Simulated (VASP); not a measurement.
Method: LDA (Ceperley-Alder, Perdew-Zunger), VASP's LDA PAW potentials (set 64) (plane waves; VASP).

Input for VASP

### KPOINTS
```
Automatic
0
gamma
 7 7 1
0 0 0
```

### INCAR
```
SYSTEM = Nb
PREC = Accurate; ENCUT = 180; LREAL = .False.
LASPH = .True.
EDIFF = 1E-6; NELM = 100; ALGO = Normal
LMAXMIX = 4
ISMEAR = 0; SIGMA = 0.272
ISIF = 2
LWAVE = .False.; LCHARG = .False.
DIPOL = 0.5 0.5 0.5
LDIPOL = .True.; IDIPOL = 3
```

POSCAR:
```
Nb
1
    3.2678660000     0.0000000000     0.0000000000
    0.0000000000     3.2678660000     0.0000000000
    0.0000000000     0.0000000000    16.9764000000
Nb
4
Direct
 -0.0095680000   0.0136480000   0.4497310000
  0.4953810000   0.4834030000   0.3553750000
  0.0168550000  -0.0124470000   0.6461810000
  0.4973310000   0.5153960000   0.5487120000
```

POTCAR, in this order: Nb_sv (LDA.64 set). Program: vasp_std.

The resulting files:

File OSZICAR:
```
       N       E                     dE             d eps       ncg     rms          rms(c)
DAV:   1     0.260357385584E+03    0.26036E+03   -0.21233E+04  2406   0.769E+02
DAV:   2    -0.684091113160E+01   -0.26720E+03   -0.26238E+03  1938   0.294E+02
DAV:   3    -0.414671412904E+02   -0.34626E+02   -0.34330E+02  2449   0.664E+01
DAV:   4    -0.429369099146E+02   -0.14698E+01   -0.14555E+01  2269   0.159E+01
DAV:   5    -0.430057086863E+02   -0.68799E-01   -0.68003E-01  2318   0.283E+00    0.882E+01
DAV:   6    -0.403271007147E+02    0.26786E+01   -0.78789E+01  2324   0.388E+01    0.498E+01
DAV:   7    -0.504378527485E+02   -0.10111E+02   -0.26828E+02  2208   0.448E+01    0.521E+01
DAV:   8    -0.615773173219E+02   -0.11139E+02   -0.34680E+02  2341   0.423E+01    0.564E+01
DAV:   9    -0.352537911479E+02    0.26324E+02   -0.19085E+02  2293   0.293E+01    0.197E+01
DAV:  10    -0.354042584406E+02   -0.15047E+00   -0.30270E+01  2228   0.175E+01    0.792E+00
DAV:  11    -0.353662343061E+02    0.38024E-01   -0.32402E+00  2156   0.615E+00    0.400E+00
DAV:  12    -0.353415424565E+02    0.24692E-01   -0.50408E-01  2091   0.273E+00    0.292E+00
DAV:  13    -0.352881371353E+02    0.53405E-01   -0.33519E-01  2156   0.200E+00    0.840E-01
DAV:  14    -0.352976824693E+02   -0.95453E-02   -0.79000E-02  2173   0.107E+00    0.150E+00
DAV:  15    -0.352931610846E+02    0.45214E-02   -0.15140E-01  2421   0.131E+00    0.834E-01
DAV:  16    -0.352898782305E+02    0.32829E-02   -0.16569E-02  2256   0.440E-01    0.197E-01
DAV:  17    -0.352897907578E+02    0.87473E-04   -0.23734E-03  2148   0.205E-01    0.928E-02
DAV:  18    -0.352898146500E+02   -0.23892E-04   -0.14048E-04  2124   0.607E-02    0.785E-02
DAV:  19    -0.352898991500E+02   -0.84500E-04   -0.42904E-04  2172   0.104E-01    0.104E-01
DAV:  20    -0.352898694842E+02    0.29666E-04   -0.13394E-04  2095   0.485E-02    0.433E-02
DAV:  21    -0.352898856200E+02   -0.16136E-04   -0.29648E-05  1988   0.266E-02    0.202E-02
DAV:  22    -0.352899396471E+02   -0.54027E-04   -0.10018E-04  1869   0.367E-02    0.485E-02
DAV:  23    -0.352899420187E+02   -0.23716E-05   -0.48854E-05  1702   0.303E-02    0.100E-02
DAV:  24    -0.352899511275E+02   -0.91089E-05   -0.73332E-06  1655   0.100E-02    0.529E-03
DAV:  25    -0.352899548604E+02   -0.37328E-05   -0.10242E-06  1341   0.689E-03    0.270E-03
DAV:  26    -0.352899566233E+02   -0.17630E-05   -0.84947E-07  1324   0.419E-03    0.411E-03
DAV:  27    -0.352899571805E+02   -0.55713E-06   -0.31333E-07  1259   0.298E-03
   1 F= -.35289957E+02 E0= -.35179153E+02  d E =-.221608E+00
```

OUTCAR:
```
------------------------ aborting loop because EDIFF is reached ----------------------------------------
  FORCE on cell =-STRESS in cart. coord.  units (eV):
  Direction    XX          YY          ZZ          XY          YZ          ZX
  --------------------------------------------------------------------------------------
  Total      -89.8935643    -89.7538172    -87.4925539      0.0255969     -0.0316604      0.0430562
  in kB     -794.4473194   -793.2122836   -773.2280440      0.2262164     -0.2798035      0.3805155
  external PRESSURE =    -786.9625490 kB  Pullay stress =       0.0000000 kB
  volume of cell :      181.29
      direct lattice vectors                 reciprocal lattice vectors
     3.267866000  0.000000000  0.000000000     0.306010100  0.000000000  0.000000000
     0.000000000  3.267866000  0.000000000     0.000000000  0.306010100  0.000000000
     0.000000000  0.000000000 16.976400000     0.000000000  0.000000000  0.058905304
 POSITION                                       TOTAL-FORCE (eV/Angst)
 -----------------------------------------------------------------------------------
      3.23660      0.04460      7.63481         0.114584      0.085740      0.398440
      1.61884      1.57970      6.03299         0.023829     -0.050746     -1.101182
      0.05508      3.22719     10.96983        -0.021586      0.030818      0.991743
      1.62521      1.68425      9.31515        -0.116827     -0.065811     -0.289001
 -----------------------------------------------------------------------------------
    total drift:                                0.001712      0.000885     -0.000921
  FREE ENERGIE OF THE ION-ELECTRON SYSTEM (eV)
  ---------------------------------------------------
  free  energy   TOTEN  =       -35.2899571805 eV

  energy  without entropy=      -35.0683496384  energy(sigma->0) =      -35.17915341
```
(Selected blocks of OUTCAR.)

The cut-off of 180 eV is far too low for niobium with semicore states: most of the large negative pressure is Pulay error, which pulls relaxed volumes low, and the total energy and forces aren't converged either. The cell holds a wide vacuum, so values per volume refer to the whole cell.

The cell is a four-layer (001) slab of bcc niobium with vacuum, its atoms displaced from their ideal sites and its in-plane lattice scaled by 0.985.
